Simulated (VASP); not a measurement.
A run of VASP 6.6.1 is set up as follows.

Contents of INCAR:

```
SYSTEM = Ta3Si3N
ALGO = Fast
EDIFF = 1E-4
EDIFFG = -0.08
ENCUT = 520
GGA = PE
IBRION = 2
ISIF = 3
ISMEAR = 0
KPAR = 2
LASPH = .True.
LCHARG = .False.
LREAL = .False.
LWAVE = .False.
NELM = 60
NSW = 24
PREC = Normal
SIGMA = 0.15
```

The input KPOINTS:

```
k-points
0
Gamma
  3 3 3
  0 0 0
```

The input POSCAR:

```
Ta3Si3N
1.0
    4.4128019700      0.0000000000      0.0000000000
    0.0000000000      4.4128019700      0.0000000000
    0.0000000000      0.0000000000      4.4128019700
Ta Si N
3 3 1
Direct
    0.0000000000      0.5000000000      0.0000000000
    0.0000000000      0.0000000000      0.5000000000
    0.5000000000      0.0000000000      0.0000000000
    0.5000000000      0.0000000000      0.5000000000
    0.5000000000      0.5000000000      0.0000000000
    0.0000000000      0.5000000000      0.5000000000
    0.5000000000      0.5000000000      0.5000000000
```

Potentials or basis: VASP PAW PBE potentials, release 64 (Ta_pv, Si, N).

Command:

```bash
$ cat potpaw_PBE.64/Ta_pv/POTCAR potpaw_PBE.64/Si/POTCAR potpaw_PBE.64/N/POTCAR > POTCAR
$ mpirun -np 2 vasp_std > vasp.out
```

**Question.** Predict the band gap on the k mesh.

**Answer.** None (metal or under the smearing width).

**Question.** Estimate the relaxed volume.

**Answer.** 17.44 Å³/atom.

Final structure:
```
Ta Si N
1.0
     4.96049    0.00000    0.00000
     0.00000    4.96049    0.00000
     0.00000    0.00000    4.96049
Ta Si N
3 3 1
Direct
  0.00000 0.50000 0.00000
  0.00000 0.00000 0.50000
  0.50000 0.00000 0.00000
  0.50000 0.00000 0.50000
  0.50000 0.50000 0.00000
  0.00000 0.50000 0.50000
  0.50000 0.50000 0.50000
```

Caveat: the k mesh is coarse (spacing up to 0.47 Å⁻¹), so the values aren't converged; the volume moved by over 15 % at a fixed basis, so the end points are rough. The run has no spin-orbit coupling, so splittings on Ta are missing.

The PBE cell relaxation behind this (7 atoms in its input) needed 42 s of wall time on 2 MPI ranks of Intel Xeon Platinum 8259CL (Skylake/Cascade Lake). The host was shared, so the time is rough.
